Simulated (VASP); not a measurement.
OSZICAR of a VASP run on MoSe₂ (2H layered):

File OSZICAR:
```
       N       E                     dE             d eps       ncg     rms          rms(c)
DAV:   1     0.326786458231E+03    0.32679E+03   -0.29616E+04  1120   0.159E+03
DAV:   2    -0.145631103265E+03   -0.47242E+03   -0.46278E+03  1236   0.389E+02
DAV:   3    -0.170955476230E+03   -0.25324E+02   -0.25144E+02  1231   0.778E+01
DAV:   4    -0.171555310273E+03   -0.59983E+00   -0.59728E+00  1260   0.111E+01
DAV:   5    -0.171567216191E+03   -0.11906E-01   -0.11899E-01  1310   0.144E+00    0.298E+01
DAV:   6    -0.162861486275E+03    0.87057E+01   -0.20590E+01  1176   0.308E+01    0.718E+00
DAV:   7    -0.159817760595E+03    0.30437E+01   -0.82273E+00  1090   0.151E+01    0.549E+00
DAV:   8    -0.157451862550E+03    0.23659E+01   -0.20382E+00  1284   0.825E+00    0.214E+00
DAV:   9    -0.155666488479E+03    0.17854E+01   -0.35423E-01  1133   0.475E+00    0.139E+00
DAV:  10    -0.154837032104E+03    0.82946E+00   -0.41067E-01  1085   0.631E+00    0.333E-01
DAV:  11    -0.154551134427E+03    0.28590E+00   -0.26777E-01  1013   0.553E+00    0.173E-01
DAV:  12    -0.154319043850E+03    0.23209E+00   -0.26975E-01  1034   0.578E+00    0.143E-01
DAV:  13    -0.154313920016E+03    0.51238E-02   -0.85928E-02  1041   0.292E+00    0.159E-01
DAV:  14    -0.154069560831E+03    0.24436E+00   -0.40667E-01   992   0.561E+00    0.222E-01
DAV:  15    -0.153994403436E+03    0.75157E-01   -0.16906E-02  1153   0.955E-01    0.191E-01
DAV:  16    -0.154014071736E+03   -0.19668E-01   -0.39415E-02  1006   0.206E+00    0.201E-01
DAV:  17    -0.154208883266E+03   -0.19481E+00   -0.10943E-01   999   0.307E+00    0.195E-01
DAV:  18    -0.154259810072E+03   -0.50927E-01   -0.42555E-02  1013   0.191E+00    0.238E-01
DAV:  19    -0.154256897952E+03    0.29121E-02   -0.83736E-03  1153   0.874E-01    0.270E-01
DAV:  20    -0.154256734209E+03    0.16374E-03   -0.41845E-04  1263   0.165E-01    0.265E-01
DAV:  21    -0.154257052309E+03   -0.31810E-03   -0.18560E-03  1090   0.322E-01    0.166E-01
DAV:  22    -0.154258391044E+03   -0.13387E-02   -0.28569E-03  1013   0.403E-01    0.106E-01
DAV:  23    -0.154260529330E+03   -0.21383E-02   -0.17554E-03  1020   0.407E-01    0.627E-02
DAV:  24    -0.154261470858E+03   -0.94153E-03   -0.96374E-04  1006   0.275E-01    0.526E-02
DAV:  25    -0.154261502038E+03   -0.31181E-04   -0.11812E-03  1006   0.297E-01    0.714E-02
DAV:  26    -0.154261542064E+03   -0.40026E-04   -0.18836E-04  1090   0.128E-01    0.687E-02
DAV:  27    -0.154261574778E+03   -0.32714E-04   -0.13410E-04  1083   0.990E-02    0.520E-02
DAV:  28    -0.154261560581E+03    0.14197E-04   -0.13479E-04  1058   0.990E-02    0.274E-02
DAV:  29    -0.154261618279E+03   -0.57698E-04   -0.41274E-05  1100   0.612E-02    0.198E-02
DAV:  30    -0.154261648240E+03   -0.29962E-04   -0.73351E-05  1006   0.712E-02    0.954E-03
DAV:  31    -0.154261676702E+03   -0.28462E-04   -0.22146E-05  1055   0.463E-02    0.667E-03
DAV:  32    -0.154261672648E+03    0.40548E-05   -0.69930E-06  1049   0.228E-02    0.590E-03
DAV:  33    -0.154261669862E+03    0.27853E-05   -0.95360E-06   885   0.296E-02    0.331E-03
DAV:  34    -0.154261675371E+03   -0.55082E-05   -0.63609E-06   962   0.236E-02    0.125E-03
DAV:  35    -0.154261673999E+03    0.13718E-05   -0.88391E-07   608   0.894E-03    0.143E-03
DAV:  36    -0.154261674718E+03   -0.71970E-06   -0.22480E-07   517   0.421E-03
   1 F= -.15426167E+03 E0= -.15426167E+03  d E =-.154262E+03
```

Which electronic solver shows in the log?

It is blocked Davidson (ALGO = Normal, or the opening steps of other solvers). The INCAR had ALGO = Normal.

Can the final energy be trusted as converged?

Self-consistency was reached. It stopped with EDIFF = 1E-6, NELM = 100, NSW = 60 and EDIFFG = -0.02 after 1 ionic step (SCAN meta-GGA, plane waves, VASP's PBE PAW potentials (set 64)).

The compound is MoSe2 in the 2H layered structure. It was relaxed first, which changed the volume by +6 %. The start is the result of an earlier pass.
